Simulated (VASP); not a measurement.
Here is the system:

```
CELL_PARAMETERS angstrom
     14.30101     0.00000     0.00000
     -7.15050    12.38504     0.00000
      0.00000     0.00000    12.76360
ATOMIC_POSITIONS crystal
  Pt 0.00000 0.00000 0.00000
  Pt 0.00000 0.00000 0.50000
  Pt 0.00000 0.25000 0.00000
  Pt 0.00000 0.25000 0.50000
  Pt 0.00000 0.50000 0.00000
  Pt 0.00000 0.50000 0.50000
  Pt 0.00000 0.75000 0.00000
  Pt 0.00000 0.75000 0.50000
  Pt 0.25000 0.00000 0.00000
  Pt 0.25000 0.00000 0.50000
  Pt 0.25000 0.25000 0.00000
  Pt 0.25000 0.25000 0.50000
  Pt 0.25000 0.50000 0.00000
  Pt 0.25000 0.50000 0.50000
  Pt 0.25000 0.75000 0.00000
  Pt 0.25000 0.75000 0.50000
  Pt 0.50000 0.00000 0.00000
  Pt 0.50000 0.00000 0.50000
  Pt 0.50000 0.25000 0.00000
  Pt 0.50000 0.25000 0.50000
  Pt 0.50000 0.50000 0.00000
  Pt 0.50000 0.75000 0.00000
  Pt 0.50000 0.75000 0.50000
  Pt 0.75000 0.00000 0.00000
  Pt 0.75000 0.00000 0.50000
  Pt 0.75000 0.25000 0.00000
  Pt 0.75000 0.25000 0.50000
  Pt 0.75000 0.50000 0.00000
  Pt 0.75000 0.50000 0.50000
  Pt 0.75000 0.75000 0.00000
  Pt 0.75000 0.75000 0.50000
  S  0.16667 0.08333 0.38983
  S  0.08333 0.16667 0.11017
  S  0.16667 0.08333 0.88983
  S  0.08333 0.16667 0.61017
  S  0.16667 0.33333 0.38983
  S  0.08333 0.41667 0.11017
  S  0.16667 0.33333 0.88983
  S  0.08333 0.41667 0.61017
  S  0.16667 0.58333 0.38983
  S  0.08333 0.66667 0.11017
  S  0.16667 0.58333 0.88983
  S  0.08333 0.66667 0.61017
  S  0.16667 0.83333 0.38983
  S  0.08333 0.91667 0.11017
  S  0.16667 0.83333 0.88983
  S  0.08333 0.91667 0.61017
  S  0.41667 0.08333 0.38983
  S  0.33333 0.16667 0.11017
  S  0.41667 0.08333 0.88983
  S  0.33333 0.16667 0.61017
  S  0.42063 0.33602 0.39411
  S  0.33333 0.41667 0.11017
  S  0.41667 0.33333 0.88983
  S  0.33110 0.41583 0.60687
  S  0.41778 0.58289 0.38896
  S  0.33333 0.66667 0.11017
  S  0.41667 0.58333 0.88983
  S  0.33333 0.66667 0.61017
  S  0.41667 0.83333 0.38983
  S  0.33333 0.91667 0.11017
  S  0.41667 0.83333 0.88983
  S  0.33333 0.91667 0.61017
  S  0.66667 0.08333 0.38983
  S  0.58333 0.16667 0.11017
  S  0.66667 0.08333 0.88983
  S  0.58333 0.16667 0.61017
  S  0.66667 0.33333 0.38983
  S  0.58333 0.41667 0.11017
  S  0.66667 0.33333 0.88983
  S  0.57996 0.41370 0.61087
  S  0.66661 0.58183 0.38622
  S  0.58333 0.66667 0.11017
  S  0.50300 0.49951 0.50256
  S  0.66667 0.58333 0.88983
  S  0.58384 0.66827 0.61326
  S  0.66667 0.83333 0.38983
  S  0.58333 0.91667 0.11017
  S  0.66667 0.83333 0.88983
  S  0.58333 0.91667 0.61017
  S  0.91667 0.08333 0.38983
  S  0.83333 0.16667 0.11017
  S  0.91667 0.08333 0.88983
  S  0.83333 0.16667 0.61017
  S  0.91667 0.33333 0.38983
  S  0.83333 0.41667 0.11017
  S  0.91667 0.33333 0.88983
  S  0.83333 0.41667 0.61017
  S  0.91667 0.58333 0.38983
  S  0.83333 0.66667 0.11017
  S  0.91667 0.58333 0.88983
  S  0.83333 0.66667 0.61017
  S  0.91667 0.83333 0.38983
  S  0.83333 0.91667 0.11017
  S  0.91667 0.83333 0.88983
  S  0.83333 0.91667 0.61017
```
Cell charge -1.

Computed with PBE GGA, VASP's PBE PAW potentials (set 64) (plane waves; VASP). Run with PREC = Normal, LREAL = Auto, ISYM = 0, NELECT = 701.0, EDIFF = 1E-5, 400 eV cut-off, 1×1×1 Γ-centred mesh, Gaussian smearing of 0.050 eV, potentials Pt S. The cell's moment is fixed (NUPDOWN = 1).

The cell is charged, with a uniform compensating background. The supercell is sampled at Γ alone, which is coarse: total energies, pressure and levels can be off, energies of defects by several tenths of an eV. The run has a spin-polarised start.

Q: The ions are relaxed. Give the cell that the relaxation ends in.

A: 
```
CELL_PARAMETERS angstrom
     14.30101     0.00000     0.00000
     -7.15050    12.38504     0.00000
      0.00000     0.00000    12.76360
ATOMIC_POSITIONS crystal
  Pt 0.00000 0.00001 0.00001
  Pt 0.00007 0.99995 0.49982
  Pt 0.00015 0.25008 0.00006
  Pt 0.00062 0.25025 0.49985
  Pt 0.00001 0.50001 0.00001
  Pt 0.00003 0.49997 0.49994
  Pt 0.99987 0.74994 0.99995
  Pt 0.99948 0.74966 0.50000
  Pt 0.25007 0.00014 0.99995
  Pt 0.25025 0.00042 0.50006
  Pt 0.24994 0.24995 0.00000
  Pt 0.25101 0.25093 0.49994
  Pt 0.24993 0.50000 0.00000
  Pt 0.25095 0.49996 0.49977
  Pt 0.25007 0.74994 0.99995
  Pt 0.25023 0.74968 0.49994
  Pt 0.50000 0.00000 0.00001
  Pt 0.50002 0.99985 0.49999
  Pt 0.50001 0.24996 0.99999
  Pt 0.50013 0.25091 0.50041
  Pt 0.50001 0.50001 0.00000
  Pt 0.50001 0.75007 0.00001
  Pt 0.50015 0.74912 0.50011
  Pt 0.74993 0.99985 0.00005
  Pt 0.74981 0.99943 0.50003
  Pt 0.74993 0.25008 0.00005
  Pt 0.74976 0.25008 0.50010
  Pt 0.75004 0.49999 0.00000
  Pt 0.74909 0.49980 0.50032
  Pt 0.75005 0.75007 0.99998
  Pt 0.74918 0.74911 0.50008
  S  0.16768 0.08461 0.40374
  S  0.08332 0.16668 0.09643
  S  0.16666 0.08330 0.90356
  S  0.08477 0.16745 0.59583
  S  0.16735 0.33359 0.40290
  S  0.08331 0.41664 0.09643
  S  0.16676 0.33339 0.90356
  S  0.08484 0.41721 0.59582
  S  0.16753 0.58296 0.40367
  S  0.08348 0.66696 0.09637
  S  0.16667 0.58337 0.90356
  S  0.08348 0.66694 0.59614
  S  0.16662 0.83326 0.40373
  S  0.08348 0.91653 0.09637
  S  0.16667 0.83335 0.90364
  S  0.08343 0.91644 0.59606
  S  0.41715 0.08468 0.40406
  S  0.33337 0.16676 0.09642
  S  0.41664 0.08331 0.90359
  S  0.33353 0.16715 0.59692
  S  0.41549 0.33054 0.39999
  S  0.33332 0.41667 0.09637
  S  0.41668 0.33336 0.90361
  S  0.32939 0.41474 0.60075
  S  0.41543 0.58487 0.39971
  S  0.33338 0.66662 0.09641
  S  0.41667 0.58334 0.90361
  S  0.33357 0.66624 0.59671
  S  0.41709 0.83225 0.40379
  S  0.33305 0.91653 0.09637
  S  0.41663 0.83334 0.90357
  S  0.33306 0.91641 0.59612
  S  0.66700 0.08337 0.40385
  S  0.58337 0.16668 0.09643
  S  0.66693 0.08347 0.90364
  S  0.58290 0.16720 0.59624
  S  0.66635 0.33344 0.40344
  S  0.58335 0.41668 0.09640
  S  0.66661 0.33338 0.90356
  S  0.58548 0.41465 0.60129
  S  0.66980 0.58478 0.39999
  S  0.58334 0.66669 0.09639
  S  0.50008 0.50008 0.50062
  S  0.66666 0.58334 0.90358
  S  0.58557 0.67093 0.60111
  S  0.66643 0.83274 0.40318
  S  0.58337 0.91669 0.09643
  S  0.66662 0.83324 0.90356
  S  0.58295 0.91535 0.59617
  S  0.91649 0.08341 0.40383
  S  0.83333 0.16668 0.09635
  S  0.91653 0.08347 0.90365
  S  0.83344 0.16659 0.59628
  S  0.91649 0.33303 0.40390
  S  0.83332 0.41664 0.09643
  S  0.91654 0.33309 0.90365
  S  0.83258 0.41689 0.59625
  S  0.91525 0.58279 0.40388
  S  0.83322 0.66662 0.09641
  S  0.91669 0.58336 0.90358
  S  0.83284 0.66635 0.59690
  S  0.91543 0.83231 0.40369
  S  0.83333 0.91669 0.09645
  S  0.91669 0.83334 0.90358
  S  0.83265 0.91537 0.59602
```
Cell charge -1. The cell ends with 1.00 μB, on the first 30 sites 0.02 0.01 0.01 0.01 0.02 0.01 0.01 0.01 0.01 0.01 0.01 0.01 0.01 0.01 0.01 0.01 0.02 0.01 0.01 0.01 0.01 0.01 0.01 0.01 0.01 0.01 0.01 0.01 0.01 0.01 μB.

Q: How much energy does the relaxation gain?

A: The energy (σ→0) changes by -111.3 meV/atom, in 14 ionic steps. Most of this isn't the defect's own relaxation: the start has the host's sulfur layers too far from the platinum planes, and they move back throughout the cell.

The cell is a supercell of layered PtS2 (P-3m1) with a defect: S_Pt, charge -1. The charge is the whole cell's: the unpaired spin is spread thinly over the platinum sites of both layers, so the added electron is in a band of the host and not bound at the defect. Its lattice was held fixed. PBE has no dispersion correction here, and the layers stand too far apart.
